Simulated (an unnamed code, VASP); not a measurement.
# Al (Al strained to the junction's net) in two plane-wave programs

Wanted: the spread between two codes on one cell, functional and k mesh. The structure shown is the end of the unnamed-code relaxation below.

Calculated with the unnamed code; plane waves, with VASP 6.6.1 beside it; PBE.

### 1. The starting structure

Symmetry: I4/mmm, No. 139, tetragonal system. The conventional cell has a = 2.963 Å, b = 2.963 Å, c = 3.929 Å, α = 90.00°, β = 90.00°, γ = 90.00°. Nearest to Al lie 12 Al at 2.87 to 2.96 Å.

### 2. The unnamed code: relaxation, PBE

The unnamed code runs on its default PAW (the set named soft_2) files.

This run makes the geometry at which the two programs are then compared.

Input file input.yaml:

```yaml
crystal:
  lattice:
    - [4.19, 0.0, 0.0]
    - [0.0, 4.19, 0.0]
    - [0.0, 0.0, 3.935]
  atoms:
    - { symbol: Al, position: [0.0, 0.0, 0.0] }
    - { symbol: Al, position: [0.5, 0.5, 0.0] }
    - { symbol: Al, position: [0.5, 0.0, 0.5] }
    - { symbol: Al, position: [0.0, 0.5, 0.5] }
kpoints:
  mp_grid: { grid: [8, 8, 8] }
scf:
  occupations: { method: fermi_dirac, width: 0.1 }
  max_iter: 150
hamiltonian:
  xc: pbe
relax:
  f_tol: 0.01
  max_steps: 40
  cell: { fix: [a, b, angles] }
```

Started as:

```console
$ dft run input.yaml --threads 8 --pin off --max-ram 40960MiB --backend cuda --events-out ev --progress --plain --runs-dir out
```

Numbers of over 12 decimals in the logs are rounded to 6 here.

What it wrote:

```text
Engine: dft, aarch64-unknown-linux-gnu
Pseudopotentials: kind: paw
Pseudopotential: Al, paw, valence charge 3, recommended cutoff 420 eV (normal), Al.paw
Functional definition: PBE
  parameter kappa = 0.804
  parameter beta = 0.066725
  exchange = pbe_x(kappa = kappa, mu = beta*pi^2/3)
  correlation = pbe_c(beta = beta)
device memory: the entry about to start is reckoned to put 1.5 GiB on a device that reports 182.5 GiB free
GPU FFT provider: cuFFT
GPU libraries: cuBLAS 13.8.1, cuFFT 12.4.0, cuSOLVER 12.3.2
GPU matrix products: emulated (plane waves: as basis.precision tells), large ones in fixed point in workspaces of 1.00 GiB
Crystal: 4 atoms, lattice volume = 69.083 Å³
Basis set: ecut = 420 eV, 1337 PW (Γ), exchange–correlation on 60×60×54 points (8 copies of the dense FFT grid, shifted against one another)
Bands: 10, of which v1, the nominal top of the filled ones, is band 6 counted from 1 (5 counted from 0)
Symmetry: 64 space group operations
Space group: I4/mmm (ITA 139), of the structure as read, at distance tolerance 4.1e-5 Å
k-points: 75 of 512
Non-local potential: Al, projectors of the file, l = 0: 2, l = 1: 2, l = 2: 1
PAW form: soft (Blöchl's): semilocal exchange-correlation on the pseudo side does not see the compensation charge
PAW one-centre angular grid: Al, 110 points (default); XC on 64 Gauss nodes
Initial density: superposition of atomic densities (neutral atoms: chi_scale 0, normalization atom), corrected by the library's trained network
Initial wavefunctions: pseudopotential atomic-orbital guess
GPU buffer pool allocated for 24300 grid points (all kernels)
GPU transforms: local potential and band sums: pruned to the plane-wave sphere, on 30×30×27
Functional: x = pbe(κ = 0.804, μ = 0.219515), c = pbe(β = 0.066725)
device memory: the entry about to start is reckoned to put 1.5 GiB (of the 1.6 GiB reckoned in all, the device holds 0.1 GiB already) on a device that reports 182.5 GiB free
SCF iter   1: F=—  HF=-2149.980506 eV  |F-HF|=—  |Δ(HF+E_count)|=         —  Δρ=4.11e-4  dr2=3.80e-5  ethr=1.77e-3  ⟨swp⟩=6.8  Hψ=13303  notcnv=0
automatic band count: the SCF goes on with 14 bands, as 10 were too few: the levels above may hold too much charge
preconditioner: auto → none  [metal: Δε(μ)=0.030 eV  Ē_g=8.519 eV  σ=0.100 eV  W_gap=0.08  n_scr=6 (ndim 8)  ℏωp=15.5 eV  f_vac=0.000  D(μ)=1.64/eV (n_scr^D=6)  sad-step TF]
SCF iter   2: F=—  HF=-2149.980591 eV  |F-HF|=—  |Δ(HF+E_count)|=   8.55e-5  Δρ=2.34e-4  dr2=1.42e-5  ethr=3.17e-7  ⟨swp⟩=2.1  Hψ=1940  notcnv=0
SCF iter   3: F=—  HF=-2149.980746 eV  |F-HF|=—  |Δ(HF+E_count)|=   1.55e-4  Δρ=1.69e-5  dr2=1.47e-7  ethr=1.18e-7  ⟨swp⟩=2.3  Hψ=1518  notcnv=0
iter 4 did not close the SCF: its close was put off for the readings that it lacked (scf_convergence_deferred on its scf_iter line)
SCF iter   4: F=-2149.980746 eV  HF=-2149.980746 eV  |F-HF|=1.98e-9  |Δ(HF+E_count)|=   2.91e-8  Δρ=4.03e-6  dr2=6.63e-9  ethr=1.22e-9  ⟨swp⟩=1.9  Hψ=1353  notcnv=0
iter 5 did not close the SCF: its close was put off for the readings that it lacked (scf_convergence_deferred on its scf_iter line)
SCF iter   5: F=-2149.980746 eV  HF=-2149.980746 eV  |F-HF|=2.73e-12  |Δ(HF+E_count)|=   2.10e-9  Δρ=3.30e-7  dr2=6.60e-11  ethr=5.53e-11  ⟨swp⟩=1.2  Hψ=1122  notcnv=0
SCF iter   6: F=-2149.980746 eV  HF=-2149.980746 eV  |F-HF|=1.36e-12  |Δ(HF+E_count)|=  5.78e-11  Δρ=3.63e-8  dr2=1.05e-12  ethr=1.00e-12  ⟨swp⟩=1.0  Hψ=2400  notcnv=0
SCF 1 converged in 6 iterations: F = -2149.980746 eV  dr2 = 1.05e-12
  greatest PAW one-centre occupation: 0.449 electrons in one spin orbital (limit 2), on the Al atom at site 3 (counted from 0), in its partial waves of l = 0
relax step   1: F+E_penalty+E_count = -2149.98074616 eV  Δ(F+E_penalty+E_count) = +0.000e0 eV  max|allowed force component| = 1.018e-26 eV/Å  Δτ_max = 0.0000 Å  P = -2.898 GPa  Ω = 69.083 Å³  fix = [a, b, alpha, beta, gamma]  reactions: a -4.269, b -4.269 GPa  (6 SCF iters, dr2 threshold 1.00e-7 eV, accepted)
[...]
relax step   2: F+E_penalty+E_count = -2149.98084211 eV  Δ(F+E_penalty+E_count) = -9.596e-5 eV  max|allowed force component| = 3.049e-26 eV/Å  Δτ_max = 0.0000 Å  P = -2.790 GPa  Ω = 68.976 Å³  energy of the carried Pulay correction = +4.181e-5 eV  fix = [a, b, alpha, beta, gamma]  reactions: a -4.182, b -4.182 GPa  (3 SCF iters, dr2 threshold 6.11e-8 eV, accepted)
[...]
relax step   3: F+E_penalty+E_count = -2149.98079867 eV  Δ(F+E_penalty+E_count) = +4.345e-5 eV  max|allowed force component| = 2.019e-28 eV/Å  Δτ_max = 0.0000 Å  P = -2.791 GPa  Ω = 68.976 Å³  fix = [a, b, alpha, beta, gamma]  reactions: a -4.182, b -4.182 GPa  stress off target by 9.08e-3 GPa on what of the cell is left free  SCF on the basis re-selected at this cell (its energy is not comparable with the rows above)  (4 SCF iters)
basis re-selected at this cell: Δ(F+E_penalty+E_count) = +4.345e-5 eV, ΔP = -0.001 GPa vs the last step (what re-selecting the basis moved, of the pressure what is left beyond the Pulay correction that the steps carried, after the strain that the cell walked since its last selection, with what the two solves' SCF thresholds leave and, on support functions, any second-order correction that the steps lacked; it is no m [...]
SCF converged after 4 iterations
Free energy (F): -2149.980799 eV
Harris-Foulkes:  -2149.980799 eV  (|F-HF|=4.55e-13)
Internal energy: -2149.926065 eV  (E = F + TS)
E sigma→0 (E₀):  -2149.953432 eV
Entropy (-TS):   -0.054734 eV (-13.683 meV/atom)
Fermi energy:    7.482791 eV
--- Per-component energies (eV) ---
  E_band       = 38.331534
  E_kinetic    = 88.435617
  E_local      = 36.762299  (includes V_loc(G=0)·N_el)
  E_nonlocal   = 41.107095
  E_hartree    = 0.379890
  E_xc         = -157.784602
  E_vxc        = -114.324424  (∫ρ·V_xc dr)
  E_paw        = -1869.070377  (= ΣΔE_a)
  E_vpaw       = -14.408826  (= ΣTr[D̂ρ^β])
  E_aug_tail   = -0.000008  (compensation charges beyond the density's cutoff)
  E_ewald      = -289.755979
  E_smearing   = -0.054734  (= −TS)
  E_closure    = 0.000000  (closes the sum)
  Σ components = -2149.980799   (vs F -2149.980799, Δ=0.00e0)
--- Forces (eV/Å), atoms counted from 1 ---
  atom   1  Al    -0.00000000     0.00000000     0.00000000
  atom   2  Al    -0.00000000    -0.00000000     0.00000000
  atom   3  Al    -0.00000000    -0.00000000     0.00000000
  atom   4  Al     0.00000000     0.00000000     0.00000000
  max |Σ_I F_I| component: 5.05e-28 eV/Å
--- Stress (GPa, compression-positive) ---
       -4.182052       0.000000       0.000000
        0.000000      -4.182052       0.000000
        0.000000       0.000000      -0.009078
  P = ⅓ Tr σ = -2.7911 GPa (-27.911 kbar)
--- Band table (eV; the first three rows and the last of 75) ---
  k-point 0: bands = [... 2 lower, 4.3923, 5.3165, 5.4623, 5.4623, 6.7783, 12.1438, 12.1438, 12.2453, ... 4 higher]
  k-point 1: bands = [... 2 lower, 4.5301, 4.5301, 5.6090, 5.6090, 8.5703, 11.1639, 11.1639, 12.1461, ... 4 higher]
  k-point 2: bands = [... 2 lower, 4.9440, 4.9440, 6.0455, 6.0455, 9.3685, 9.3685, 10.5801, 10.5801, ... 4 higher]
  k-point 74: bands = [... 2 lower, 3.0879, 3.0879, 3.1873, 3.1873, 3.1873, 3.1873, 17.7190, 17.7190, ... 4 higher]
--- Relaxed structure (2 steps of the walk, 2 accepted, 1 SCFs on fresh bases) ---
  F+E_penalty+E_count = -2149.98079867 eV   max|allowed force component| = 2.019e-28 eV/Å   (the final SCF, on the basis selected at the relaxed cell)
  cell:  # Å, volume = 68.9765 Å³
    - [4.19, 0, 0]
    - [0, 4.19, 0]
    - [0, 0, 3.928918]
  atoms:
    - { symbol: Al, position: [0.0, 0.0, 0.0] }
    - { symbol: Al, position: [0.5, 0.5, 0.0] }
    - { symbol: Al, position: [0.5, 0, 0.500000] }
    - { symbol: Al, position: [0, 0.5, 0.500000] }
```

Run time: 1.9 s. Hardware: 1 × NVIDIA GB200 with 8 threads of Arm Neoverse V2, shared host; peak memory 1.1 GiB.

Reading the cycles: dr2 is the Hartree energy of the density residual (eV), the measure of convergence; HF is the Harris–Foulkes estimate of the energy, which meets the free energy F at convergence.

### 3. VASP: single point, PBE

The same cell, functional, mesh and smearing now go to VASP, with its own data sets.

Lines of VASP's logs that name or quote its potential files are left out.

Input file INCAR:

```
SYSTEM = Al
PREC = Accurate
ENCUT = 500
EDIFF = 1E-06
NELM = 120
ISMEAR = -1
SIGMA = 0.1
LREAL = .FALSE.
ALGO = Normal
GGA = PE
NBANDS = 12
LORBIT = 11
LWAVE = .FALSE.
LCHARG = .FALSE.
ISIF = 2
LASPH = .TRUE.
GGA_COMPAT = .FALSE.
```

Input file POSCAR:

```
Al
1.0
    4.1900000000      0.0000000000      0.0000000000
    0.0000000000      4.1900000000      0.0000000000
    0.0000000000      0.0000000000      3.9289183180
Al
4
Direct
    0.0000000000      0.0000000000      0.0000000000
    0.5000000000      0.5000000000      0.0000000000
    0.5000000000      0.0000000000      0.5000000000
    0.0000000000      0.5000000000      0.5000000000
```

Input file KPOINTS:

```
Automatic mesh
0
Gamma
8 8 8
0 0 0
```

PAW data sets: Al (PBE family, release 64).

Started as:

```console
$ mpirun -np 1 vasp_std
```

What it wrote:

```text
[banner, memory and clock lines left out]
running    1 mpi-ranks, on    1 nodes
 distrk:  each k-point on    1 cores,    1 groups
 distr:  one band on    1 cores,    1 groups

 POSCAR found type information on POSCAR Al
 POSCAR found :  1 types and       4 ions
 LDA part: xc-table for (Slater+PW92), standard interpolation
 POSCAR, INCAR and KPOINTS ok, starting setup
 FFT: planning ... GRIDC
 FFT: planning ... GRID_SOFT
 FFT: planning ... GRID
 WAVECAR not read
 entering main loop
       N       E                     dE             d eps       ncg     rms          rms(c)
DAV:   1     0.539444537789E+01    0.53944E+01   -0.40079E+03  1808   0.735E+02
DAV:   2    -0.143824334866E+02   -0.19777E+02   -0.18614E+02  2216   0.918E+01
DAV:   3    -0.150352589990E+02   -0.65283E+00   -0.64228E+00  2340   0.139E+01
DAV:   4    -0.150403787206E+02   -0.51197E-02   -0.51142E-02  2072   0.146E+00
DAV:   5    -0.150404327344E+02   -0.54014E-04   -0.54013E-04  2248   0.162E-01    0.245E+00
DAV:   6    -0.149903454386E+02    0.50087E-01   -0.69526E-03  2028   0.546E-01    0.143E+00
DAV:   7    -0.149540534328E+02    0.36292E-01   -0.19510E-02  2004   0.857E-01    0.246E-01
DAV:   8    -0.149539502423E+02    0.10319E-03   -0.15743E-04  2236   0.940E-02    0.137E-02
DAV:   9    -0.149539447128E+02    0.55295E-05   -0.50433E-06  2128   0.125E-02    0.321E-03
DAV:  10    -0.149539425726E+02    0.21403E-05   -0.50453E-08  1308   0.194E-03    0.246E-03
DAV:  11    -0.149539420238E+02    0.54878E-06   -0.38428E-09  1164   0.483E-04
   1 F= -.14953942E+02 E0= -.14926605E+02  d E =-.546741E-01
```

From OUTCAR (step 3):

```text
ion  position               nearest neighbor table
   1  0.000  0.000  0.000-   3 2.87   4 2.87   3 2.87   4 2.87   4 2.87   4 2.87   3 2.87   3 2.87
                             2 2.96   2 2.96   2 2.96   2 2.96
   2  0.500  0.500  0.000-   3 2.87   4 2.87   3 2.87   4 2.87   3 2.87   3 2.87   4 2.87   4 2.87
                             1 2.96   1 2.96   1 2.96   1 2.96
   3  0.500  0.000  0.500-   1 2.87   2 2.87   1 2.87   2 2.87   2 2.87   2 2.87   1 2.87   1 2.87
                             4 2.96   4 2.96   4 2.96   4 2.96
   4  0.000  0.500  0.500-   1 2.87   2 2.87   1 2.87   2 2.87   1 2.87   1 2.87   2 2.87   2 2.87
                             3 2.96   3 2.96   3 2.96   3 2.96

  LATTYP: Found a simple tetragonal cell.
 ALAT       =     4.1900000000
 C/A-ratio  =     0.9376893360

 Subroutine GETGRP returns: Found 16 space group operations
 (whereof 16 operations were pure point group operations)

The static configuration has the point symmetry D_4h.

 Found     75 irreducible k-points:

   k-points           NKPTS =     75   k-points in BZ     NKDIM =     75   number of bands    NBANDS=     12

   dimension x,y,z NGX =    32 NGY =   32 NGZ =   30
   dimension x,y,z NGXF=    64 NGYF=   64 NGZF=   60

   ENCUT  =  500.0 eV  36.75 Ry    6.06 a.u.   7.64  7.64  7.16*2*pi/ulx,y,z

   NELECT =      12.0000    total number of electrons

 k-points in reciprocal lattice and weights: Automatic mesh
   0.00000000  0.00000000  0.00000000       0.002
   0.12500000  0.00000000  0.00000000       0.008
   0.25000000  0.00000000  0.00000000       0.008
   0.37500000  0.00000000  0.00000000       0.008
   0.50000000  0.00000000  0.00000000       0.004
   0.12500000  0.12500000  0.00000000       0.008
   0.25000000  0.12500000  0.00000000       0.016
   0.37500000  0.12500000  0.00000000       0.016
   0.50000000  0.12500000  0.00000000       0.008
[...]
0.50000000  0.37500000  0.50000000       0.008
   0.50000000  0.50000000  0.50000000       0.002

 average (electrostatic) potential at core
       1 -73.1364       2 -73.1364       3 -73.1364       4 -73.1364

 E-fermi :   7.5395

 k-point     1 :       0.0000    0.0000    0.0000
  band No.  band energies     occupation
    ...
      3       4.4427      2.00000
      4       5.3671      2.00000
      5       5.5199      2.00000
      6       5.5199      2.00000
      7       6.8378      1.99821
      8      12.1952      0.00000
      9      12.1952      0.00000
     10      12.3301      0.00000
     11      13.0837      0.00000
     12      13.0840      0.00000

 k-point     2 :       0.1250    0.0000    0.0000
  band No.  band energies     occupation
    ...
      3       4.5643      2.00000
      4       5.4875      2.00000
      5       5.6488      2.00000
      6       6.9649      1.99363
      7       7.1838      1.94452
      8      10.4247      0.00000
      9      11.2941      0.00000
     10      11.3868      0.00000
     11      12.7381      0.00000
     12      13.2191      0.00000

 k-point     3 :       0.2500    0.0000    0.0000
  band No.  band energies     occupation
    ...
      2       1.3809      2.00000
      3       4.9293      2.00000
      4       5.8489      2.00000
      5       6.0331      2.00000
      6       7.3399      1.76076
      7       8.8344      0.00000
      8       9.5038      0.00000
      9       9.7172      0.00000
     10      10.0320      0.00000
     11      11.3544      0.00000
    ...

  Total       -1.8145414     -1.8145414     -0.0187309      0.0000000     -0.0000000      0.0000000
  in kB      -42.1479457    -42.1479457     -0.4350781      0.0000000     -0.0000000      0.0000000
  external PRESSURE =     -28.2436565 kB  Pullay stress =       0.0000000 kB

  energy-cutoff  :      500.00
  volume of cell :       68.98
      direct lattice vectors                 reciprocal lattice vectors
     4.190000000  0.000000000  0.000000000     0.238663484  0.000000000  0.000000000
     0.000000000  4.190000000  0.000000000     0.000000000  0.238663484  0.000000000
     0.000000000  0.000000000  3.928918318     0.000000000  0.000000000  0.254522980

 POSITION                                       TOTAL-FORCE (eV/Angst)
 -----------------------------------------------------------------------------------
      0.00000      0.00000      0.00000         0.000000     -0.000000     -0.000000
      2.09500      2.09500      0.00000        -0.000000     -0.000000      0.000000
      2.09500      0.00000      1.96446         0.000000      0.000000     -0.000000
      0.00000      2.09500      1.96446        -0.000000      0.000000      0.000000
 -----------------------------------------------------------------------------------
    total drift:                               -0.000000     -0.000000     -0.000000

  FREE ENERGIE OF THE ION-ELECTRON SYSTEM (eV)
  ---------------------------------------------------
  free  energy   TOTEN  =       -14.9539420238 eV

  energy  without entropy=      -14.8992679073  energy(sigma->0) =      -14.92660497

 total charge
# of ion       s       p       d       tot
------------------------------------------
    1        0.434   0.322   0.000   0.756
    2        0.434   0.322   0.000   0.756
    3        0.434   0.322   0.000   0.756
    4        0.434   0.322   0.000   0.756
--------------------------------------------------
tot          1.736   1.287   0.000   3.023

[... 3 further parts left out ...]
```

The run ends at a pressure of -2.82 GPa.

### 4. Side by side

Known differences besides the potentials themselves: the cutoff is 420 eV in the unnamed code and 500 eV in VASP; the unnamed code's pressure holds a Pulay correction, VASP's none. Total energies have different zeros and are not compared.

Both answers:

```csv
quantity,unnamed code,VASP,difference
pressure (GPa),-2.79,-2.82,+0.03
```

### 5. Outcome

```yaml
difference_in_pressure_single_point_pbe: 0.033 GPa
```

The difference in pressure is 0.033 GPa (single point, PBE), within the 1 GPa picked in this series as the mark of a large difference. How closely two codes agree says nothing of how well the functional describes the real material.

[Lines on the potential files, build, host, timing and source positions are cut from VASP's logs without a mark.]

[Logs are printed without paths, hosts, clocks, repeated set-up lines and the standing remarks that a program may print on its own settings, such as how far it seeks lower states.]

[Hosts, paths, dates, database ids (printed as entryN), source tags and the programs' standing remarks are cut or masked in the printed files.]

[VASP runs that did not converge can be left out without a line of their own.]
